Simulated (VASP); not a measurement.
Level of theory: PBEsol GGA, VASP's PBE PAW potentials (set 64) (plane waves; VASP 6.6.1). For the first row: Run with 400 eV cut-off, 14×14×14 Γ-centred mesh, tetrahedra with Blöchl corrections, potentials Y_sv Ge_d.

| system | energy (eV/atom) |
|---|---|
| YGe$_{2}$ (hypothetical cell, relaxed from the MoSi2 structure, space group I4/mmm) | -6.0302 |
| Y (hcp) | -6.8193 |
| Ge (diamond) | -4.9367 |

The references are the elements' solids at the same level; no temperature or zero-point terms are added.

### Question
What is the formation energy per atom of YGe₂ in this hypothetical structure?

### Answer
The references average (1×(-6.8193) + 2×(-4.9367))/3 = -5.5642 eV, so the formation energy is -6.0302 − (-5.5642) = -0.466 eV/atom.
